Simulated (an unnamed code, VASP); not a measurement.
# ZnGaNO (GaN/ZnO(10-10) interface): VASP beside the unnamed code

One calculation is typed for both programs; each brings its own data sets. How far apart do they land? Of the first pair: The structure shown is the start of the unnamed-code relaxation below; VASP solves that cell, so the two are compared at the walk's first step.

Method: plane waves, with VASP 6.6.1 beside it; PBE, in the unnamed code.

## Step 1: Starting point

The cell holds 40 atoms: 10 Ga, 10 N, 10 Zn and 10 O. Cell: a = 3.189 Å, b = 5.185 Å, c = 28.594 Å, α = 90.0°, β = 90.0°, γ = 90.0°. The structure's axis is c.

As a file:

```xyz
40
Lattice="3.1890 0.0000 0.0000 0.0000 5.1850 0.0000 0.0000 0.0000 28.5940" Properties=species:S:1:pos:R:3 pbc="T T T"
Ga    0.0000    5.1817    0.0000
Ga    1.5945    2.5892    0.9392
Ga    1.5945    5.1817    2.8042
Ga    0.0000    2.5892    3.7434
Ga    0.0000    5.1817    5.6084
Ga    1.5945    2.5892    6.5477
Ga    1.5945    5.1817    8.4126
Ga    0.0000    2.5892    9.3519
Ga    0.0000    5.1817   11.2169
Ga    1.5945    2.5892   12.1561
N     0.0000    1.9580   28.5880
N     1.5945    4.5505    0.9453
N     1.5945    1.9580    2.7982
N     0.0000    4.5505    3.7495
N     0.0000    1.9580    5.6024
N     1.5945    4.5505    6.5537
N     1.5945    1.9580    8.4066
N     0.0000    4.5505    9.3579
N     0.0000    1.9580   11.2108
N     1.5945    4.5505   12.1621
Zn    1.5945    5.1788   14.0576
Zn    0.0000    2.5863   15.0644
Zn    0.0000    5.1788   16.9720
Zn    1.5945    2.5863   17.9788
Zn    1.5945    5.1788   19.8865
Zn    0.0000    2.5863   20.8933
Zn    0.0000    5.1788   22.8009
Zn    1.5945    2.5863   23.8077
Zn    1.5945    5.1788   25.7154
Zn    0.0000    2.5863   26.7222
O     1.5945    1.9869   14.0425
O     0.0000    4.5794   15.0795
O     0.0000    1.9869   16.9569
O     1.5945    4.5794   17.9939
O     1.5945    1.9869   19.8714
O     0.0000    4.5794   20.9084
O     0.0000    1.9869   22.7858
O     1.5945    4.5794   23.8228
O     1.5945    1.9869   25.7003
O     0.0000    4.5794   26.7373
```

## Step 2: unnamed code: relaxation, PBE

The unnamed code runs on its default PAW (the set named soft_2) files.

The two programs are compared at the cell with which this relaxation starts, whose forces are those of its first step.

input.yaml reads:

```yaml
crystal:
  lattice:
    - [3.189, 0.0, 0.0]
    - [0.0, 5.185, 0.0]
    - [0.0, 0.0, 28.5940207653]
  atoms:
    - { symbol: Ga, position: [0.0, 0.99936316, 0.0] }
    - { symbol: "N", position: [0.0, 0.37763684, -0.0002120055] }
    - { symbol: Ga, position: [0.5, 0.49936316, 0.0328469042] }
    - { symbol: "N", position: [0.5, 0.87763684, 0.0330589097] }
    - { symbol: Ga, position: [0.5, 0.99936316, 0.0980699587] }
    - { symbol: "N", position: [0.5, 0.37763684, 0.0978579532] }
    - { symbol: Ga, position: [0.0, 0.49936316, 0.1309168629] }
    - { symbol: "N", position: [0.0, 0.87763684, 0.1311288684] }
    - { symbol: Ga, position: [0.0, 0.99936316, 0.1961399174] }
    - { symbol: "N", position: [0.0, 0.37763684, 0.1959279118] }
    - { symbol: Ga, position: [0.5, 0.49936316, 0.2289868216] }
    - { symbol: "N", position: [0.5, 0.87763684, 0.2291988271] }
    - { symbol: Ga, position: [0.5, 0.99936316, 0.2942098761] }
    - { symbol: "N", position: [0.5, 0.37763684, 0.2939978705] }
    - { symbol: Ga, position: [0.0, 0.49936316, 0.3270567803] }
    - { symbol: "N", position: [0.0, 0.87763684, 0.3272687858] }
    - { symbol: Ga, position: [0.0, 0.99936316, 0.3922798347] }
    - { symbol: "N", position: [0.0, 0.37763684, 0.3920678292] }
    - { symbol: Ga, position: [0.5, 0.49936316, 0.4251267389] }
    - { symbol: "N", position: [0.5, 0.87763684, 0.4253387445] }
    - { symbol: Zn, position: [0.5, 0.998801662, 0.4916274973] }
    - { symbol: O, position: [0.5, 0.383198338, 0.491099463] }
    - { symbol: Zn, position: [0.0, 0.498801662, 0.5268377656] }
    - { symbol: O, position: [0.0, 0.883198338, 0.5273657999] }
    - { symbol: Zn, position: [0.0, 0.998801662, 0.5935523196] }
    - { symbol: O, position: [0.0, 0.383198338, 0.5930242853] }
    - { symbol: Zn, position: [0.5, 0.498801662, 0.6287625879] }
    - { symbol: O, position: [0.5, 0.883198338, 0.6292906222] }
    - { symbol: Zn, position: [0.5, 0.998801662, 0.6954771419] }
    - { symbol: O, position: [0.5, 0.383198338, 0.6949491076] }
    - { symbol: Zn, position: [0.0, 0.498801662, 0.7306874102] }
    - { symbol: O, position: [0.0, 0.883198338, 0.7312154445] }
    - { symbol: Zn, position: [0.0, 0.998801662, 0.7974019642] }
    - { symbol: O, position: [0.0, 0.383198338, 0.7968739299] }
    - { symbol: Zn, position: [0.5, 0.498801662, 0.8326122325] }
    - { symbol: O, position: [0.5, 0.883198338, 0.8331402668] }
    - { symbol: Zn, position: [0.5, 0.998801662, 0.8993267865] }
    - { symbol: O, position: [0.5, 0.383198338, 0.8987987522] }
    - { symbol: Zn, position: [0.0, 0.498801662, 0.9345370548] }
    - { symbol: O, position: [0.0, 0.883198338, 0.9350650891] }
hamiltonian:
  xc: pbe
kpoints:
  mp_grid: { grid: [10, 6, 1] }
scf:
  occupations: { method: fermi_dirac, width: 0.01 }
  convergence: { dr2_threshold: 1.0e-09 }
output:
  eigenvalues: true
  write_potential: true
  write_density: true
  volumetric_format: npy
  elf: true
relax:
  cell: { fix: [a, b, alpha, beta, gamma] }
  f_tol: 0.01
  max_steps: 40
checkpoint:
  write: pbe.run
  compress: false
  write_wavefunctions: false
```

On the command line:

```
$ dft run input.yaml --threads 8 --pin off --max-ram 24576MiB --backend cpu --events-out ev --progress --plain --runs-dir out
```

Numbers of over 12 decimals in the logs are rounded to 6 here.

What it wrote:

```text
Engine: dft, aarch64-unknown-linux-gnu
Pseudopotentials: kind: paw
Pseudopotential: Ga, paw, valence charge 13, recommended cutoff 420 eV (normal), Ga.paw
Pseudopotential: N, paw, valence charge 5, recommended cutoff 420 eV (normal), N.paw
Pseudopotential: Zn, paw, valence charge 12, recommended cutoff 420 eV (normal), Zn.paw
Pseudopotential: O, paw, valence charge 6, recommended cutoff 420 eV (normal), O.paw
Functional definition: PBE
  parameter kappa = 0.804
  parameter beta = 0.066725
  exchange = pbe_x(kappa = kappa, mu = beta*pi^2/3)
  correlation = pbe_c(beta = beta)
Crystal: 40 atoms, lattice volume = 472.801 Å³
Basis set: ecut = 420 eV, 9241 PW (Γ), exchange–correlation on 48×72×384 points (8 copies of the dense FFT grid, shifted against one another)
Bands: 220, of which v1, the nominal top of the filled ones, is band 180 counted from 1 (179 counted from 0)
Symmetry: 2 space group operations
Space group: Pm (ITA 6), of the structure as read, at distance tolerance 7.8e-5 Å
k-points: 24 of 60 (time reversal used)
Non-local potential: Ga, projectors of the file, l = 0: 2, l = 1: 2, l = 2: 3, l = 3: 1
Non-local potential: N, projectors of the file, l = 0: 2, l = 1: 2, l = 2: 1
Non-local potential: Zn, projectors of the file, l = 0: 2, l = 1: 2, l = 2: 3, l = 3: 1
Non-local potential: O, projectors of the file, l = 0: 2, l = 1: 2, l = 2: 1
PAW form: soft (Blöchl's): semilocal exchange-correlation on the pseudo side does not see the compensation charge
PAW one-centre angular grid: Ga, 590 points (default); XC on 64 Gauss nodes
PAW one-centre angular grid: N, 110 points (default); XC on 64 Gauss nodes
PAW one-centre angular grid: Zn, 590 points (default); XC on 64 Gauss nodes
PAW one-centre angular grid: O, 110 points (default); XC on 64 Gauss nodes
Initial density: superposition of atomic densities (neutral atoms: chi_scale 0, normalization atom), corrected by the library's trained network
Initial wavefunctions: pseudopotential atomic-orbital guess
Functional: x = pbe(κ = 0.804, μ = 0.219515), c = pbe(β = 0.066725)
SCF iter   1: F=—  HF=-80547.265981 eV  |F-HF|=—  |Δ(HF+E_count)|=         —  Δρ=1.14e-3  dr2=1.89e-2  ethr=1.77e-3  ⟨swp⟩=6.0  Hψ=18967  notcnv=0  defer=68
preconditioner: auto → Resta (q_TF=auto, 2.607 Å⁻¹)  ε∞=6.0  [insulator: Δε(μ)=0.823 eV  Ē_g=14.507 eV  σ=0.010 eV  W_gap=1.00  n_scr=156 (ndim 8)  ℏωp=32.4 eV  f_vac=0.025  D(μ)=0.00/eV (n_scr^D=0)  ε∞_Penn≈6.0]
SCF iter   2: F=—  HF=-80547.272632 eV  |F-HF|=—  |Δ(HF+E_count)|=   6.65e-3  Δρ=7.41e-4  dr2=6.94e-3  ethr=5.25e-6  ⟨swp⟩=2.0  Hψ=10530  notcnv=0  defer=823
SCF iter   3: F=—  HF=-80547.273075 eV  |F-HF|=—  |Δ(HF+E_count)|=   4.42e-4  Δρ=6.26e-4  dr2=1.34e-3  ethr=1.93e-6  ⟨swp⟩=2.1  Hψ=8467  notcnv=0  defer=823
SCF iter   4: F=—  HF=-80547.272392 eV  |F-HF|=—  |Δ(HF+E_count)|=   6.83e-4  Δρ=1.72e-4  dr2=1.45e-4  ethr=3.71e-7  ⟨swp⟩=2.0  Hψ=8689  notcnv=0  defer=823
SCF iter   5: F=—  HF=-80547.272409 eV  |F-HF|=—  |Δ(HF+E_count)|=   1.70e-5  Δρ=1.20e-4  dr2=5.51e-5  ethr=4.03e-8  ⟨swp⟩=2.0  Hψ=8777  notcnv=0  defer=823
SCF iter   6: F=—  HF=-80547.272384 eV  |F-HF|=—  |Δ(HF+E_count)|=   2.43e-5  Δρ=3.53e-5  dr2=5.62e-6  ethr=1.53e-8  ⟨swp⟩=2.0  Hψ=8766  notcnv=0  defer=823
SCF iter   7: F=—  HF=-80547.272722 eV  |F-HF|=—  |Δ(HF+E_count)|=   3.38e-4  Δρ=1.70e-5  dr2=1.24e-6  ethr=1.56e-9  ⟨swp⟩=2.0  Hψ=9224  notcnv=0  defer=823
SCF iter   8: F=—  HF=-80547.272722 eV  |F-HF|=—  |Δ(HF+E_count)|=   3.56e-8  Δρ=5.77e-6  dr2=1.32e-7  ethr=3.43e-10  ⟨swp⟩=2.0  Hψ=8523  notcnv=0  defer=823
SCF iter   9: F=—  HF=-80547.272722 eV  |F-HF|=—  |Δ(HF+E_count)|=   1.23e-7  Δρ=2.68e-6  dr2=2.87e-8  ethr=3.68e-11  ⟨swp⟩=2.0  Hψ=8776  notcnv=0  defer=823
SCF iter  10: F=—  HF=-80547.272722 eV  |F-HF|=—  |Δ(HF+E_count)|=  2.91e-10  Δρ=7.82e-7  dr2=2.69e-9  ethr=7.98e-12  ⟨swp⟩=2.0  Hψ=8777  notcnv=0  defer=823
SCF iter  11: F=-80547.272722 eV  HF=-80547.272722 eV  |F-HF|=7.57e-10  |Δ(HF+E_count)|=   1.92e-9  Δρ=5.02e-7  dr2=8.37e-10  ethr=1.00e-12  ⟨swp⟩=12.8  Hψ=35468  notcnv=0
SCF 1 converged in 11 iterations: F = -80547.272722 eV  dr2 = 8.37e-10
  greatest PAW one-centre occupation: 0.996 electrons in one spin orbital (limit 2), on the Ga atom at site 18 (counted from 0), in its partial waves of l = 2
relax step   1: F+E_penalty+E_count = -80547.27272183 eV  Δ(F+E_penalty+E_count) = +0.000e0 eV  max|allowed force component| = 5.575e-1 eV/Å  Δτ_max = 0.0000 Å  P = +2.633 GPa  Ω = 472.801 Å³  fix = [a, b, alpha, beta, gamma]  reactions: a +3.889, b +4.193 GPa; alpha +0.008 GPa/rad  (11 SCF iters, accepted)
Crystal: 40 atoms, lattice volume = 472.521 Å³
Basis set: ecut = 420 eV, 9229 PW (Γ), exchange–correlation on 48×72×384 points (8 copies of the dense FFT grid, shifted against one another)
Initial density: handed on by an earlier stage of this run
Initial wavefunctions: those handed on with the density
[...]
k-point 2: bands = [... 176 lower, 7.8674, 8.0134, 8.0467, 8.1852, 10.6468, 11.1383, 11.6728, 12.3032, ... 36 higher]
  k-point 23: bands = [... 176 lower, 6.8963, 6.8963, 7.2297, 7.2298, 12.8993, 12.8993, 13.0612, 13.0612, ... 36 higher]
--- Relaxed structure (5 steps of the walk, 5 accepted, 1 SCFs on fresh bases) ---
  F+E_penalty+E_count = -80547.39824268 eV   max|allowed force component| = 2.156e-3 eV/Å   (the final SCF, on the basis selected at the relaxed cell)
  cell:  # Å, volume = 472.8173 Å³
    - [3.189, 0, 0]
    - [0, 5.185, 0]
    - [0, 0, 28.594999]
  atoms:
    - { symbol: Ga, position: [0, 0.999255, 0.00150155] }
    - { symbol: N, position: [0, 0.370575, 0.00121776] }
    - { symbol: Ga, position: [0.5, 0.491284, 0.033116] }
    - { symbol: N, position: [0.5, 0.869663, 0.032754] }
    - { symbol: Ga, position: [0.5, 0.992769, 0.098284] }
    - { symbol: N, position: [0.5, 0.370541, 0.098538] }
    - { symbol: Ga, position: [0, 0.491676, 0.131339] }
    - { symbol: N, position: [0, 0.870208, 0.131132] }
    - { symbol: Ga, position: [0, 0.992135, 0.196259] }
    - { symbol: N, position: [0, 0.370338, 0.196430] }
    - { symbol: Ga, position: [0.5, 0.492135, 0.229386] }
    - { symbol: N, position: [0.5, 0.870338, 0.229216] }
    - { symbol: Ga, position: [0.5, 0.991675, 0.294307] }
    - { symbol: N, position: [0.5, 0.370207, 0.294514] }
    - { symbol: Ga, position: [0.0, 0.492768, 0.327362] }
    - { symbol: N, position: [0, 0.870540, 0.327108] }
    - { symbol: Ga, position: [0, 0.991282, 0.392530] }
    - { symbol: N, position: [0, 0.369662, 0.392891] }
    - { symbol: Ga, position: [0.5, 0.499254, 0.424144] }
    - { symbol: N, position: [0.5, 0.870575, 0.424428] }
    - { symbol: Zn, position: [0.5, 0.993813, 0.489806] }
    - { symbol: O, position: [0.5, 0.388832, 0.489199] }
    - { symbol: Zn, position: [0.0, 0.507209, 0.526229] }
    - { symbol: O, position: [0, 0.891121, 0.527834] }
    - { symbol: Zn, position: [0, 1.006406, 0.593550] }
    - { symbol: O, position: [0.0, 0.391498, 0.592098] }
    - { symbol: Zn, position: [0.5, 0.507392, 0.628146] }
    - { symbol: O, position: [0.5, 0.891524, 0.629440] }
    - { symbol: Zn, position: [0.5, 1.007157, 0.695534] }
    - { symbol: O, position: [0.5, 0.391618, 0.694300] }
    - { symbol: Zn, position: [0, 0.507155, 0.730112] }
    - { symbol: O, position: [0, 0.891618, 0.731346] }
    - { symbol: Zn, position: [0.0, 1.007388, 0.797499] }
    - { symbol: O, position: [0, 0.391520, 0.796206] }
    - { symbol: Zn, position: [0.5, 0.506403, 0.832096] }
    - { symbol: O, position: [0.5, 0.891495, 0.833548] }
    - { symbol: Zn, position: [0.5, 1.007207, 0.899417] }
    - { symbol: O, position: [0.5, 0.391120, 0.897812] }
    - { symbol: Zn, position: [0, 0.493814, 0.935840] }
    - { symbol: O, position: [0, 0.888832, 0.936446] }
```

Run time: 6.5 min. Hardware: 8 threads of Arm Neoverse V2, shared host; peak memory 5 GiB.

## Step 3: VASP: single point, PBE, start cell, pair 1

The same cell, functional, mesh and smearing now go to VASP, with its own data sets.

Lines of VASP's logs that name or quote its potential files are left out.

INCAR reads:

```
SYSTEM = ZnGaNO
PREC = Accurate
ENCUT = 520
EDIFF = 1E-06
NELM = 120
ISMEAR = -1
SIGMA = 0.01
LREAL = Auto
ALGO = Normal
GGA = PE
NBANDS = 208
LORBIT = 11
LWAVE = .FALSE.
LCHARG = .FALSE.
ISIF = 2
LASPH = .TRUE.
GGA_COMPAT = .FALSE.
EFERMI = MIDGAP
KPAR = 4
```

POSCAR reads:

```
ZnGaNO
1.0
    3.1890000000      0.0000000000      0.0000000000
    0.0000000000      5.1850000000      0.0000000000
    0.0000000000      0.0000000000     28.5940210000
Ga N Zn O
10 10 10 10
Direct
    0.0000000000      0.9993631630      0.0000000000
    0.5000000000      0.4993631630      0.0328469018
    0.5000000000      0.9993631630      0.0980699427
    0.0000000000      0.4993631630      0.1309168445
    0.0000000000      0.9993631630      0.1961399203
    0.5000000000      0.4993631630      0.2289868221
    0.5000000000      0.9993631630      0.2942098630
    0.0000000000      0.4993631630      0.3270567648
    0.0000000000      0.9993631630      0.3922798406
    0.5000000000      0.4993631630      0.4251267424
    0.0000000000      0.3776368370      0.9997879976
    0.5000000000      0.8776368370      0.0330589042
    0.5000000000      0.3776368370      0.0978579403
    0.0000000000      0.8776368370      0.1311288818
    0.0000000000      0.3776368370      0.1959279179
    0.5000000000      0.8776368370      0.2291988245
    0.5000000000      0.3776368370      0.2939978606
    0.0000000000      0.8776368370      0.3272687671
    0.0000000000      0.3776368370      0.3920678382
    0.5000000000      0.8776368370      0.4253387448
    0.5000000000      0.9988017358      0.4916274979
    0.0000000000      0.4988017358      0.5268377609
    0.0000000000      0.9988017358      0.5935523024
    0.5000000000      0.4988017358      0.6287625654
    0.5000000000      0.9988017358      0.6954771419
    0.0000000000      0.4988017358      0.7306874049
    0.0000000000      0.9988017358      0.7974019464
    0.5000000000      0.4988017358      0.8326122094
    0.5000000000      0.9988017358      0.8993267858
    0.0000000000      0.4988017358      0.9345370488
    0.5000000000      0.3831982642      0.4910994505
    0.0000000000      0.8831982642      0.5273658084
    0.0000000000      0.3831982642      0.5930242899
    0.5000000000      0.8831982642      0.6292906129
    0.5000000000      0.3831982642      0.6949490944
    0.0000000000      0.8831982642      0.7312154523
    0.0000000000      0.3831982642      0.7968739339
    0.5000000000      0.8831982642      0.8331402568
    0.5000000000      0.3831982642      0.8987987384
    0.0000000000      0.8831982642      0.9350650963
```

KPOINTS reads:

```
Automatic mesh
0
Gamma
10 6 1
0 0 0
```

Potentials, in the order of the species: Ga_d, N, Zn and O (PBE family, release 64).

On the command line:

```
$ mpirun -np 4 vasp_std
```

What it wrote:

```text
[banner, memory and clock lines left out]
running    4 mpi-ranks, on    1 nodes
[...]
LDA part: xc-table for (Slater+PW92), standard interpolation
 POSCAR, INCAR and KPOINTS ok, starting setup
[...]
entering main loop
       N       E                     dE             d eps       ncg     rms          rms(c)
DAV:   1     0.613089951343E+04    0.61309E+04   -0.14149E+05 10304   0.294E+03
DAV:   2     0.144415504879E+04   -0.46867E+04   -0.44286E+04  9984   0.880E+02
DAV:   3    -0.852330457194E+00   -0.14450E+04   -0.13673E+04 11552   0.332E+02
DAV:   4    -0.221301919392E+03   -0.22045E+03   -0.21498E+03 11152   0.134E+02
[...]
DAV:  17    -0.210530351281E+03   -0.58798E-05   -0.63148E-05 14176   0.644E-02    0.125E-02
DAV:  18    -0.210530356882E+03   -0.56016E-05   -0.35769E-05 10880   0.368E-02    0.821E-03
DAV:  19    -0.210530356800E+03    0.82160E-07   -0.74418E-06 11232   0.177E-02
   1 F= -.21053036E+03 E0= -.21053036E+03  d E =-.503080E-16
```

From OUTCAR (step 3):

```text
  Total       12.9979232     13.9659573      1.1002326      0.0000000     -0.0344494      0.0000000
  in kB       44.0459555     47.3263248      3.7283491      0.0000000     -0.1167383      0.0000000
  external PRESSURE =      31.7002098 kB  Pullay stress =       0.0000000 kB

 POSITION                                       TOTAL-FORCE (eV/Angst)
 -----------------------------------------------------------------------------------
      0.00000      5.18170      0.00000         0.000000      0.576697      0.405399
      1.59450      2.58920      0.93922         0.000000     -0.333423     -0.335337
      1.59450      5.18170      2.80421         0.000000      0.137259      0.076242
      0.00000      2.58920      3.74344         0.000000     -0.058834     -0.043378
      0.00000      5.18170      5.60843         0.000000      0.013920      0.021142
      1.59450      2.58920      6.54765         0.000000      0.016397     -0.025853
      1.59450      5.18170      8.41264         0.000000     -0.062728      0.042588
      0.00000      2.58920      9.35187         0.000000      0.147652     -0.086676
      0.00000      5.18170     11.21686         0.000000     -0.348665      0.385117
      1.59450      2.58920     12.15608         0.000000      0.546715     -0.186469
      0.00000      1.95805     28.58796         0.000000     -0.310108      0.376329
      1.59450      4.55055      0.94529         0.000000     -0.112568     -0.443165
      1.59450      1.95805      2.79815         0.000000      0.006813      0.165145
      0.00000      4.55055      3.74950         0.000000     -0.007155     -0.073311
[...]
-----------------------------------------------------------------------------------
    total drift:                                0.000000     -0.016177      0.007772

  FREE ENERGIE OF THE ION-ELECTRON SYSTEM (eV)
  ---------------------------------------------------
  free  energy   TOTEN  =      -210.5303568002 eV

  energy  without entropy=     -210.5303568002  energy(sigma->0) =     -210.53035680

[... 3 further parts left out ...]
[key lines of the parts left out:]
E-fermi :   3.7229
```

The run ends at a pressure of 3.17 GPa, with forces up to 0.70 eV/Å.

## Step 4: Differences

Known differences besides the potentials themselves: the cutoff is 420 eV in the unnamed code and 520 eV in VASP (PREC = Accurate, projectors in real space). Total energies have different zeros and are not compared.

Forces on 7 of the 40 atoms, those with the largest forces and the largest differences (eV/Å; atoms numbered as in POSCAR):

```
atom        unnamed x, y, z           VASP x, y, z
 Ga1    0.000, 0.558, 0.364    0.000, 0.577, 0.405
 Ga9   0.000, -0.347, 0.382   0.000, -0.349, 0.385
Ga10   0.000, 0.530, -0.147   0.000, 0.547, -0.186
 N11   0.000, -0.300, 0.337   0.000, -0.310, 0.376
 N19   0.000, -0.117, 0.474   0.000, -0.123, 0.477
Zn21  0.000, -0.446, -0.416  0.000, -0.456, -0.443
 O31   0.000, 0.323, -0.494   0.000, 0.326, -0.518
```

The forces differ by 9.3 meV/Å r.m.s., which is 5.1 % of the r.m.s. force of 0.183 eV/Å (both taken over all components).

## Step 5: unnamed code: relaxation, PBE

This run makes the geometry at which the two programs are then compared.

The structure compared here is the end of the unnamed-code relaxation.

This is the run of step 2 again, met here at its other cell.

(Part 1 of 2 ends here.)

[Lines on the potential files, build, host, timing and source positions are cut from VASP's logs without a mark.]

[Logs are printed without paths, hosts, clocks, repeated set-up lines and the standing remarks that a program may print on its own settings, such as how far it seeks lower states.]

[Hosts, paths, dates, database ids (printed as entryN), source tags and the programs' standing remarks are cut or masked in the printed files.]

[VASP runs that did not converge can be left out without a line of their own.]
